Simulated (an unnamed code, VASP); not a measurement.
# Cu (zigzag Cu chain) in two plane-wave programs

Aim: how closely do two programs agree when they are given the same cell, functional and k mesh? The structure shown is the start of the unnamed-code relaxation below; VASP solves that cell, so the two are compared at the walk's first step.

Method: plane waves, with VASP 6.6.1 beside it; PBE, PBEsol and LDA, in the unnamed code.

In doubt: warnings of the run leave room for a lower electronic state (step 5), so energies may not be the lowest and differences between runs may mislead.

### Step 1. Starting point

The cell holds 2 atoms: 2 Cu. Its edges and angles: a = 9.000 Å, b = 7.500 Å, c = 4.429 Å, α = 90.0°, β = 90.0°, γ = 90.0°. Vacuum lies along a and b. The structure's axis is c.

### Step 2. The unnamed code: relaxation, PBE

The unnamed code runs on its default PAW (the set named soft_2) files.

The two programs are compared at the cell with which this relaxation starts, whose forces are those of its first step.

File input.yaml:

```yaml
crystal:
  lattice:
    - [9.0, 0.0, 0.0]
    - [0.0, 7.5, 0.0]
    - [0.0, 0.0, 4.4288651258]
  atoms:
    - { symbol: Cu, position: [0.434586962, 0.5, 0.0] }
    - { symbol: Cu, position: [0.565413038, 0.5, 0.5] }
kpoints:
  mp_grid: { grid: [1, 1, 19] }
scf:
  occupations: { method: fermi_dirac, width: 0.05 }
hamiltonian:
  xc: pbe
relax:
  cell: { fix: [a, b, alpha, beta, gamma] }
  max_steps: 60
```

Command:

```console
$ dft run input.yaml --threads 4 --pin off --max-ram 8192MiB --backend cpu --events-out ev --progress --plain --runs-dir out
```

Numbers of over 12 decimals in the logs are rounded to 6 here.

Log:

```text
Engine: dft, aarch64-unknown-linux-gnu
Pseudopotentials: kind: paw
Pseudopotential: Cu, paw, valence charge 19, recommended cutoff 420 eV (normal), Cu.paw
Functional definition: PBE
  parameter kappa = 0.804
  parameter beta = 0.066725
  exchange = pbe_x(kappa = kappa, mu = beta*pi^2/3)
  correlation = pbe_c(beta = beta)
Crystal: 2 atoms, lattice volume = 298.948 Å³
Basis set: ecut = 420 eV, 5869 PW (Γ), exchange–correlation on 128×108×60 points (8 copies of the dense FFT grid, shifted against one another)
Bands: 23, of which v1, the nominal top of the filled ones, is band 19 counted from 1 (18 counted from 0)
Symmetry: 8 space group operations
Space group: Pmma (ITA 51), of the structure as read, at distance tolerance 6.7e-5 Å
k-points: 10 of 19
Non-local potential: Cu, projectors of the file, l = 0: 3, l = 1: 2, l = 2: 3, l = 3: 1
PAW form: soft (Blöchl's): semilocal exchange-correlation on the pseudo side does not see the compensation charge
PAW one-centre angular grid: Cu, 590 points (default); XC on 64 Gauss nodes
Initial density: superposition of atomic densities (neutral atoms: chi_scale 0, normalization atom), corrected by the library's trained network
Initial wavefunctions: pseudopotential atomic-orbital guess
Functional: x = pbe(κ = 0.804, μ = 0.219515), c = pbe(β = 0.066725)
SCF iter   1: F=—  HF=-13246.460576 eV  |F-HF|=—  |Δ(HF+E_count)|=         —  Δρ=2.49e-3  dr2=1.10e-2  ethr=1.77e-3  ⟨swp⟩=6.2  Hψ=1175  notcnv=0
preconditioner: auto → Resta (q_TF=auto, 1.935 Å⁻¹)  ε∞=6.6  [insulator: Δε(μ)=0.315 eV  Ē_g=4.248 eV  σ=0.050 eV  W_gap=0.92  n_scr=38 (ndim 8)  ℏωp=10.1 eV  f_vac=0.762  D(μ)=0.34/eV (n_scr^D=0)  ε∞_Penn≈6.6  vacuum switching on, ρ_ref=1.3e-3 e/Å³]
SCF iter   2: F=—  HF=-13246.460485 eV  |F-HF|=—  |Δ(HF+E_count)|=   9.15e-5  Δρ=2.05e-3  dr2=6.54e-3  ethr=2.88e-5  ⟨swp⟩=2.0  Hψ=460  notcnv=0
SCF iter   3: F=—  HF=-13246.458904 eV  |F-HF|=—  |Δ(HF+E_count)|=   1.58e-3  Δρ=1.04e-3  dr2=2.01e-3  ethr=1.72e-5  ⟨swp⟩=2.0  Hψ=368  notcnv=0
SCF iter   4: F=—  HF=-13246.458566 eV  |F-HF|=—  |Δ(HF+E_count)|=   3.38e-4  Δρ=2.09e-4  dr2=1.59e-4  ethr=5.28e-6  ⟨swp⟩=2.0  Hψ=336  notcnv=0
SCF iter   5: F=—  HF=-13246.458602 eV  |F-HF|=—  |Δ(HF+E_count)|=   3.58e-5  Δρ=7.86e-5  dr2=3.84e-5  ethr=4.17e-7  ⟨swp⟩=2.0  Hψ=311  notcnv=0
SCF iter   6: F=—  HF=-13246.458675 eV  |F-HF|=—  |Δ(HF+E_count)|=   7.37e-5  Δρ=2.61e-5  dr2=2.98e-6  ethr=1.01e-7  ⟨swp⟩=2.0  Hψ=370  notcnv=0
SCF iter   7: F=—  HF=-13246.458674 eV  |F-HF|=—  |Δ(HF+E_count)|=   1.49e-6  Δρ=2.63e-5  dr2=1.45e-6  ethr=7.85e-9  ⟨swp⟩=2.0  Hψ=317  notcnv=0
SCF iter   8: F=-13246.458672 eV  HF=-13246.458672 eV  |F-HF|=8.03e-8  |Δ(HF+E_count)|=   1.43e-6  Δρ=1.49e-6  dr2=1.32e-8  ethr=2.63e-10  ⟨swp⟩=3.0  Hψ=871  notcnv=0
SCF 1 converged in 8 iterations: F = -13246.458672 eV  dr2 = 1.32e-8
  greatest PAW one-centre occupation: 1.000 electrons in one spin orbital (limit 2), on the Cu atom at site 1 (counted from 0), in its partial waves of l = 0
relax step   1: F+E_penalty+E_count = -13246.45867217 eV  Δ(F+E_penalty+E_count) = +0.000e0 eV  max|allowed force component| = 7.786e-1 eV/Å  Δτ_max = 0.0000 Å  P = -0.887 GPa  Ω = 298.948 Å³  fix = [a, b, alpha, beta, gamma]  reactions: a -0.521, b -0.097 GPa  (8 SCF iters, dr2 threshold 1.00e-7 eV, accepted)
[...]
relax step  14: F+E_penalty+E_count = -13247.57370337 eV  Δ(F+E_penalty+E_count) = -3.259e-2 eV  max|allowed force component| = 2.241e-1 eV/Å  Δτ_max = 0.0524 Å  P = +0.285 GPa  Ω = 160.626 Å³  energy of the carried Pulay correction = +1.075e-2 eV  fix = [a, b, alpha, beta, gamma]  reactions: a +0.573, b -0.115 GPa  (8 SCF iters, dr2 threshold 2.00e-7 eV, accepted)
[...]
relax step  15: F+E_penalty+E_count = -13247.57786976 eV  Δ(F+E_penalty+E_count) = -4.166e-3 eV  max|allowed force component| = 1.079e-2 eV/Å  Δτ_max = 0.0144 Å  P = +0.012 GPa  Ω = 161.371 Å³  energy of the carried Pulay correction = +1.068e-2 eV  fix = [a, b, alpha, beta, gamma]  reactions: a +0.143, b -0.116 GPa  (6 SCF iters, dr2 threshold 2.00e-7 eV, accepted)
[...]
relax step  16: F+E_penalty+E_count = -13247.57787820 eV  Δ(F+E_penalty+E_count) = -8.446e-6 eV  max|allowed force component| = 6.064e-4 eV/Å  Δτ_max = 0.0009 Å  P = -0.000 GPa  Ω = 161.379 Å³  energy of the carried Pulay correction = +1.068e-2 eV  fix = [a, b, alpha, beta, gamma]  reactions: a +0.120, b -0.116 GPa  (5 SCF iters, dr2 threshold 7.28e-9 eV, accepted)
[...]
relax step  17: F+E_penalty+E_count = -13247.57283391 eV  Δ(F+E_penalty+E_count) = +5.044e-3 eV  max|allowed force component| = 4.865e-4 eV/Å  Δτ_max = 0.0000 Å  P = -0.005 GPa  Ω = 161.379 Å³  fix = [a, b, alpha, beta, gamma]  reactions: a +0.120, b -0.123 GPa  stress off target by 1.40e-2 GPa on what of the cell is left free  SCF on the basis re-selected at this cell (its energy is not comparable with the rows above)  (8 SCF iters)
basis re-selected at this cell: Δ(F+E_penalty+E_count) = +5.044e-3 eV, ΔP = -0.005 GPa vs the last step (what re-selecting the basis moved, of the pressure what is left beyond the Pulay correction that the steps carried, after the strain that the cell walked since its last selection, with what the two solves' SCF thresholds leave and, on support functions, any second-order correction that the steps lacked; it is no measure of the basis error at this ecutwfc). The dense FFT grid was sized anew with the basis: this SCF ran on 64×54×16 points, the steps before it on 64×54×30, so part of this shift can come from that change (see relax.cell in the input reference). [rest of the remark cut]
SCF converged after 8 iterations
Free energy (F): -13247.572834 eV
Harris-Foulkes:  -13247.572834 eV  (|F-HF|=2.18e-11)
Internal energy: -13247.562759 eV  (E = F + TS)
E sigma→0 (E₀):  -13247.567797 eV
Entropy (-TS):   -0.010074 eV (-5.037 meV/atom)
Fermi energy:    -1.536754 eV
--- Per-component energies (eV) ---
  E_band       = -1368.087705
  E_kinetic    = 599.995007
  E_local      = -20438.838519  (includes V_loc(G=0)·N_el)
  E_nonlocal   = 792.837485
  E_hartree    = 9414.412568
  E_xc         = -174.179918
  E_vxc        = -224.213830  (∫ρ·V_xc dr)
  E_paw        = -3338.133891  (= ΣΔE_a)
  E_vpaw       = -926.693451  (= ΣTr[D̂ρ^β])
  E_aug_tail   = 0.000575  (compensation charges beyond the density's cutoff)
  E_ewald      = -103.656068
  E_smearing   = -0.010074  (= −TS)
  E_closure    = 0.000000  (closes the sum)
  Σ components = -13247.572834   (vs F -13247.572834, Δ=0.00e0)
--- Forces (eV/Å), atoms counted from 1 ---
  atom   1  Cu    -0.00048646    -0.00000000     0.00000000
  atom   2  Cu     0.00048646     0.00000000    -0.00000000
  max |Σ_I F_I| component: 3.03e-28 eV/Å
--- Stress (GPa, compression-positive) ---
        0.120456       0.000000      -0.000000
        0.000000      -0.122590      -0.000000
       -0.000000      -0.000000      -0.014002
  P = ⅓ Tr σ = -0.0054 GPa (-0.054 kbar)
--- Relaxed structure (16 steps of the walk, 16 accepted, 1 SCFs on fresh bases) ---
  F+E_penalty+E_count = -13247.57283391 eV   max|allowed force component| = 4.865e-4 eV/Å   (the final SCF, on the basis selected at the relaxed cell)
  cell:  # Å, volume = 161.3795 Å³
    - [9.0, 0.0, 0.0]
    - [0.0, 7.5, 0.0]
    - [0.0, 0.0, 2.390807]
  atoms:
    - { symbol: Cu, position: [0.385545, 0.500000, 0.0] }
    - { symbol: Cu, position: [0.614455, 0.500000, 0.500000] }
```

Wall time 16 s (4 threads of Arm Neoverse V2, shared host).

In the SCF lines HF is the Harris–Foulkes energy and dr2 the Hartree energy of the density residual, in eV; the loop may stop once dr2 is under the threshold and the program's other checks hold. Hψ counts applications of the Hamiltonian.

### Step 3. VASP: single point, PBE, start cell

The same cell, functional, mesh and smearing now go to VASP, with its own data sets.

Lines of VASP's logs that name or quote its potential files are left out.

File INCAR:

```
SYSTEM = Cu
PREC = Accurate
ENCUT = 520
EDIFF = 1E-06
NELM = 120
ISMEAR = -1
SIGMA = 0.05
LREAL = .FALSE.
ALGO = Normal
GGA = PE
NBANDS = 17
LASPH = .TRUE.
LORBIT = 11
LWAVE = .FALSE.
LCHARG = .FALSE.
ISIF = 2
GGA_COMPAT = .FALSE.
KPAR = 2
```

File POSCAR:

```
Cu
1.0
    9.0000000000      0.0000000000      0.0000000000
    0.0000000000      7.5000000000      0.0000000000
    0.0000000000      0.0000000000      4.4288650000
Cu
2
Direct
    0.4345870000      0.5000000000      0.0000000000
    0.5654130000      0.5000000000      0.5000001129
```

File KPOINTS:

```
Automatic mesh
0
Gamma
1 1 19
0 0 0
```

PAW data sets: Cu (PBE family, release 64).

Command:

```console
$ mpirun -np 2 vasp_std
```

Log:

```text
[banner, memory and clock lines left out]
running    2 mpi-ranks, on    1 nodes
 distrk:  each k-point on    1 cores,    2 groups
 distr:  one band on    1 cores,    1 groups

 POSCAR found type information on POSCAR Cu
 POSCAR found :  1 types and       2 ions
 LDA part: xc-table for (Slater+PW92), standard interpolation
 POSCAR, INCAR and KPOINTS ok, starting setup
 FFT: planning ... GRIDC
 FFT: planning ... GRID_SOFT
 FFT: planning ... GRID
 WAVECAR not read
 entering main loop
       N       E                     dE             d eps       ncg     rms          rms(c)
DAV:   1     0.131597060877E+03    0.13160E+03   -0.68111E+03   340   0.965E+02
DAV:   2     0.126373611822E+00   -0.13147E+03   -0.11353E+03   340   0.225E+02
DAV:   3    -0.394041854163E+01   -0.40668E+01   -0.40211E+01   446   0.518E+01
DAV:   4    -0.401960390292E+01   -0.79185E-01   -0.78947E-01   396   0.951E+00
DAV:   5    -0.402174177078E+01   -0.21379E-02   -0.21357E-02   399   0.116E+00    0.512E+00
DAV:   6    -0.395987673114E+01    0.61865E-01   -0.62367E+00   380   0.472E+01    0.364E+00
DAV:   7    -0.364600538929E+01    0.31387E+00   -0.17343E+00   387   0.243E+01    0.591E-01
DAV:   8    -0.363687039116E+01    0.91350E-02   -0.11509E-01   469   0.349E+00    0.619E-01
DAV:   9    -0.363307161883E+01    0.37988E-02   -0.76957E-02   386   0.484E+00    0.293E-01
DAV:  10    -0.363125926953E+01    0.18123E-02   -0.59244E-03   387   0.120E+00    0.108E-01
DAV:  11    -0.363174598141E+01   -0.48671E-03   -0.11121E-03   435   0.460E-01    0.173E-02
DAV:  12    -0.363215800049E+01   -0.41202E-03   -0.28301E-04   362   0.128E-01    0.359E-02
DAV:  13    -0.363225692416E+01   -0.98924E-04   -0.13443E-04   378   0.175E-01    0.366E-03
DAV:  14    -0.363228854294E+01   -0.31619E-04   -0.13494E-05   397   0.436E-02    0.106E-02
DAV:  15    -0.363229600908E+01   -0.74661E-05   -0.19400E-05   372   0.668E-02    0.271E-03
DAV:  16    -0.363229600859E+01    0.49386E-09   -0.29290E-07   313   0.755E-03
   1 F= -.36322960E+01 E0= -.36307061E+01  d E =-.317988E-02
```

OUTCAR, selected parts (step 3):

```text
ion  position               nearest neighbor table
   1  0.435  0.500  0.000-   2 2.51   2 2.51
   2  0.565  0.500  0.500-   1 2.51   1 2.51

  LATTYP: Found a simple orthorhombic cell.
 ALAT       =     4.4288650000
 B/A-ratio  =     1.6934361287
 C/A-ratio  =     2.0321233544

 Subroutine GETGRP returns: Found  8 space group operations
 (whereof  4 operations were pure point group operations)

The static configuration has the point symmetry C_2v.
 The point group associated with its full space group is D_2h.

 Found     10 irreducible k-points:

   k-points           NKPTS =     10   k-points in BZ     NKDIM =     10   number of bands    NBANDS=     17

   dimension x,y,z NGX =    70 NGY =   56 NGZ =   36
   dimension x,y,z NGXF=   140 NGYF=  112 NGZF=   72

   ENCUT  =  520.0 eV  38.22 Ry    6.18 a.u.  16.73 13.95  8.23*2*pi/ulx,y,z

   NELECT =      22.0000    total number of electrons

 k-points in reciprocal lattice and weights: Automatic mesh
   0.00000000  0.00000000  0.00000000       0.053
   0.00000000  0.00000000  0.05263158       0.105
   0.00000000  0.00000000  0.10526316       0.105
   0.00000000  0.00000000  0.15789474       0.105
   0.00000000  0.00000000  0.21052632       0.105
   0.00000000  0.00000000  0.26315789       0.105
   0.00000000  0.00000000  0.31578947       0.105
   0.00000000  0.00000000  0.36842105       0.105
   0.00000000  0.00000000  0.42105263       0.105
   0.00000000  0.00000000  0.47368421       0.105

 average (electrostatic) potential at core
       1 -73.2666       2 -73.2667

 E-fermi :  -3.6533

 k-point     1 :       0.0000    0.0000    0.0000
  band No.  band energies     occupation
    ...
      7      -4.5953      2.00000
      8      -4.5820      2.00000
      9      -4.4886      2.00000
     10      -4.3486      2.00000
     11      -4.2305      1.99998
     12      -1.8539      0.00000
     13      -0.7613      0.00000
     14       0.1632      0.00000
     15       1.2962      0.00000
     16       1.4682      0.00000
    ...

 k-point     2 :       0.0000    0.0000    0.0526
  band No.  band energies     occupation
    ...
      7      -4.6069      2.00000
      8      -4.5911      2.00000
      9      -4.4629      2.00000
     10      -4.3494      2.00000
     11      -4.2330      1.99998
     12      -1.8369      0.00000
     13      -0.7353      0.00000
     14       0.1827      0.00000
     15       1.0627      0.00000
     16       1.4874      0.00000
    ...

 k-point     3 :       0.0000    0.0000    0.1053
  band No.  band energies     occupation
    ...
      7      -4.6460      2.00000
      8      -4.5792      2.00000
      9      -4.4172      2.00000
     10      -4.3517      2.00000
     11      -4.2403      1.99998
     12      -1.7889      0.00000
     13      -0.6578      0.00000
     14       0.2409      0.00000
     15       0.5547      0.00000
     16       1.5446      0.00000
    ...

  Total       -0.9936111     -0.2301130     -3.7967976      0.0000000      0.0000000      0.0000000
  in kB       -5.3251373     -1.2332626    -20.3484724      0.0000000      0.0000000      0.0000000
  external PRESSURE =      -8.9689574 kB  Pullay stress =       0.0000000 kB

  energy-cutoff  :      520.00
  volume of cell :      298.95
      direct lattice vectors                 reciprocal lattice vectors
     9.000000000  0.000000000  0.000000000     0.111111111  0.000000000  0.000000000
     0.000000000  7.500000000  0.000000000     0.000000000  0.133333333  0.000000000
     0.000000000  0.000000000  4.428865000     0.000000000  0.000000000  0.225791484

 POSITION                                       TOTAL-FORCE (eV/Angst)
 -----------------------------------------------------------------------------------
      3.91128      3.75000      0.00000         0.763505      0.000000      0.000000
      5.08872      3.75000      2.21443        -0.763505      0.000000      0.000000
 -----------------------------------------------------------------------------------
    total drift:                                0.000067      0.000000     -0.000099

  FREE ENERGIE OF THE ION-ELECTRON SYSTEM (eV)
  ---------------------------------------------------
  free  energy   TOTEN  =        -3.6322960086 eV

  energy  without entropy=       -3.6291161286  energy(sigma->0) =       -3.63070607

 total charge
# of ion       s       p       d       tot
------------------------------------------
    1        0.430   0.063   9.303   9.796
    2        0.430   0.063   9.303   9.796
--------------------------------------------------
tot          0.859   0.126  18.606  19.591

[... 3 further parts left out ...]
```

### Step 4. Differences

Known differences besides the potentials themselves: the data sets hold 38 valence electrons in the unnamed code (on its default PAW (the set named soft_2) files) and 22 in VASP; the cutoff is 420 eV in the unnamed code and 520 eV in VASP. Total energies have different zeros and are not compared.

Forces (eV/Å; atoms numbered as in POSCAR):

| atom | unnamed code x, y, z | VASP x, y, z |
| --- | --- | --- |
| Cu1 | 0.779, 0.000, 0.000 | 0.764, 0.000, 0.000 |
| Cu2 | -0.779, 0.000, 0.000 | -0.764, 0.000, 0.000 |

The forces differ by 8.7 meV/Å r.m.s., which is 2.0 % of the r.m.s. force of 0.441 eV/Å (both taken over all components).

### Step 5. The unnamed code: relaxation, PBEsol

The two programs are compared at the cell with which this relaxation starts, whose forces are those of its first step.

The structure compared here is the start of the unnamed-code relaxation; VASP solves that cell, so the two are compared at the walk's first step.

input.yaml, the sections that differ from step 2:

```yaml
crystal:
  lattice:
    - [9.0, 0.0, 0.0]
    - [0.0, 7.5, 0.0]
    - [0.0, 0.0, 4.4288651258]
  atoms:
    - { symbol: Cu, position: [0.434586962, 0.5, 0.0], spin: 0.5 }
    - { symbol: Cu, position: [0.565413038, 0.5, 0.5], spin: 0.5 }
magnetization:
  spin_polarized: true
hamiltonian:
  xc: pbesol
# kpoints, scf, relax: as in step 2
```

Command:

```console
$ dft run input.yaml --threads 4 --pin off --max-ram 8192MiB --backend cpu --events-out ev --progress --plain --runs-dir out
```

Log:

```text
[...]
Crystal: 2 atoms, lattice volume = 298.948 Å³
Basis set: ecut = 420 eV, 5869 PW (Γ), exchange–correlation on 128×108×60 points (8 copies of the dense FFT grid, shifted against one another)
Bands: 24, of which v1, the nominal top of the filled ones, is band 19 counted from 1 (18 counted from 0)
Symmetry: 8 space group operations
[...]
0.000000      -0.110035       0.000000
        0.000000       0.000000       0.003985
  P = ⅓ Tr σ = 0.0048 GPa (0.048 kbar)
--- Relaxed structure (13 steps of the walk, 13 accepted, 1 SCFs on fresh bases) ---
[...]
cell:  # Å, volume = 158.1662 Å³
    - [9.0, 0.0, 0.0]
    - [0.0, 7.5, 0.0]
    - [0.0, 0.0, 2.343203]
  atoms:
    - { symbol: Cu, position: [0.387551, 0.5, 0.0] }
    - { symbol: Cu, position: [0.612449, 0.5, 0.5] }
[key lines of the parts left out:]
SCF converged after 8 iterations
Magnetization: 0.0000 μB (19.0000 up, 19.0000 down)
Free energy (F): -13174.200101 eV
Fermi energy:    -1.578235 eV
```

It took 34 s on 4 threads of Arm Neoverse V2, shared host.

(Part 1 of 2 ends here.)

[Lines on the potential files, build, host, timing and source positions are cut from VASP's logs without a mark.]

[Logs are printed without paths, hosts, clocks, repeated set-up lines and the standing remarks that a program may print on its own settings, such as how far it seeks lower states.]

[Hosts, paths, dates, database ids (printed as entryN), source tags and the programs' standing remarks are cut or masked in the printed files.]

[VASP runs that did not converge can be left out without a line of their own.]
